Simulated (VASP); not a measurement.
# ScHClOF: screened Coulomb integrals of an active space by constrained RPA

ScHClOF, molecule in box, 5 atoms in the cell. PBE, constrained RPA for the effective Coulomb interaction; PAW potentials O_GW, Sc_sv_GW, F_GW, Cl_GW, H_GW (PBE set).

Room added around the molecule (Å): 8; Target states: HOMO-1 to LUMO+1; Empty bands asked for: 402; Cutoff of the response function (eV): 80.

## Input

INCAR.step1:
```
SYSTEM = ScHClOF
ENCUT = 490
PREC = Accurate
ISMEAR = -1
SIGMA = 0.02
LASPH = .TRUE.
EDIFF = 1E-7
GGA = PE
ALGO = Normal
NELM = 150
LWAVE = .TRUE.
LCHARG = .FALSE.
```

INCAR.step2, as INCAR.step1 but for:
```
- NELM = 150
+ NELM = 40
+ NELMIN = 12
+ NBANDS = 418
+ LOPTICS = .TRUE.
```

INCAR.step3:
```
ALGO     = CRPA           # electronic algorithm
ENCUT    = 490            # plane-wave cutoff, eV
ENCUTGW  = 80             # cutoff of the response function
GGA      = PE             # functional
ISMEAR   = -1             # smearing method
LASPH    = True           # aspherical terms in the spheres
LCHARG   = False          # write CHGCAR
LOCALIZED_BASIS= BLOCH        
LWAVE    = False          # write WAVECAR
NBANDS   = 420            # bands
NCRPA_BANDS= 15 16 17 18  
NTARGET_STATES= 15 16 17 18  
PREC     = Accurate       # precision mode
PRECFOCK = Fast         
SIGMA    = 0.02           # smearing width, eV
```

KPOINTS:
```
k-points
0
Gamma
  1 1 1
```

POSCAR:
```
ScHClOF
1.0
   11.1200000000      0.0000000000      0.0000000000
    0.0000000000     11.9500000000      0.0000000000
    0.0000000000      0.0000000000     10.0700000000
O Sc F Cl H
1 1 1 1 1
Direct
    0.5996582700      0.5988284600      0.5753426000
    0.5298291300      0.4650544000      0.5287487600
    0.5979856100      0.3348619200      0.5892452900
    0.3598291400      0.4586694600      0.3969811300
    0.6401708600      0.6651380800      0.6030188700
```

Commands (each step's output is kept before the next begins):
```
cat potpaw_PBE.64/O_GW/POTCAR potpaw_PBE.64/Sc_sv_GW/POTCAR potpaw_PBE.64/F_GW/POTCAR potpaw_PBE.64/Cl_GW/POTCAR potpaw_PBE.64/H_GW/POTCAR > POTCAR
cp INCAR.step1 INCAR
mpirun -np 4 vasp_std > vasp.out
cp INCAR.step2 INCAR
mpirun -np 4 vasp_std > vasp.out
cp INCAR.step3 INCAR
mpirun -np 4 vasp_std > vasp.out
```

## Result

- Screened Coulomb integral, mean over all pairs of target states (eV): 7.03
- Bare Coulomb integral, mean over all pairs (eV): 9.26
- Screened exchange between different states, mean (eV): 0.22
- Bare exchange between different states, mean (eV): 0.32

Target levels:

| Band | Energy (eV) | Occupation |
|---|---|---|
| 15 | -7.26 | 1.00 |
| 16 | -7.03 | 1.00 |
| 17 | -2.90 | 0.00 |
| 18 | -2.11 | 0.00 |

Screened density-density integrals (eV):

| Band | 15 | 16 | 17 | 18 |
|---|---|---|---|---|
| 15 | 9.21 | 7.76 | 5.48 | 6.15 |
| 16 | 7.76 | 8.43 | 5.45 | 6.00 |
| 17 | 5.48 | 5.45 | 8.10 | 7.92 |
| 18 | 6.15 | 6.00 | 7.92 | 9.24 |

Screened exchange integrals (eV):

| Band | 15 | 16 | 17 | 18 |
|---|---|---|---|---|
| 15 | 9.21 | 0.50 | 0.06 | 0.38 |
| 16 | 0.50 | 8.43 | 0.01 | 0.05 |
| 17 | 0.06 | 0.01 | 8.10 | 0.32 |
| 18 | 0.38 | 0.05 | 0.32 | 9.24 |

Bare density-density integrals (eV):

| Band | 15 | 16 | 17 | 18 |
|---|---|---|---|---|
| 15 | 12.91 | 10.95 | 6.12 | 7.18 |
| 16 | 10.95 | 11.64 | 5.93 | 6.82 |
| 17 | 6.12 | 5.93 | 11.48 | 11.95 |
| 18 | 7.18 | 6.82 | 11.95 | 14.25 |

VASP 6.6.1 took 294 s on 4 cores (Intel Xeon Platinum 8488C (Sapphire Rapids)), a shared host.
